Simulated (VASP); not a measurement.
Level of theory: PBE GGA, VASP's PBE PAW potentials (set 64) (plane waves; VASP 6.6.1).

A VASP calculation is set up with these files.

**POSCAR**
```
Ba
1
   -2.5743940000     2.4813890000     2.5317700000
    2.5743940000    -2.4813890000     2.5317700000
    2.5743940000     2.4813890000    -2.5317700000
Ba
1
Direct
  0.0000000000   0.0000000000   0.0000000000
```

### INCAR
```
ISMEAR  =  1
SYSTEM  =  Ba
LASPH  =  T
SIGMA  =  0.1   # width (eV)
LWAVE  =  F
EDIFF  =  1E-6   # SCF stop (eV)
GGA  =  PE
ALGO  =  Normal
LCHARG  =  F
ENCUT  =  400
ISIF  =  2   # forces and stress, cell fixed
KGAMMA  =  T
PREC  =  Accurate
LMAXMIX  =  4
LREAL  =  F
NELM  =  100
KSPACING  =  0.6
```

POTCAR, in this order: Ba_sv (PBE.64 set). Program: vasp_std.

Task: What will the output report for the number of irreducible k-points (NKPTS), number of bands (NBANDS), largest plane-wave count, number of space-group operations, FFT grid (NGX, NGY, NGZ)?

Result: 
| Item | Result |
|---|---|
| number of irreducible k-points (NKPTS) | 8 |
| number of bands (NBANDS) | 9 |
| largest plane-wave count | 1182 |
| number of space-group operations | 8 |
| FFT grid (NGX, NGY, NGZ) | 30 × 30 × 30 |

The crystal is bcc Ba with its cell strained to a body-centred orthorhombic one (Immm), which lowers the symmetry. The cell was not relaxed at this level. The run is one of a series of settings (KGAMMA = .TRUE., KSPACING = 0.6, KPOINTS file removed against the base run), some of them coarse on purpose.
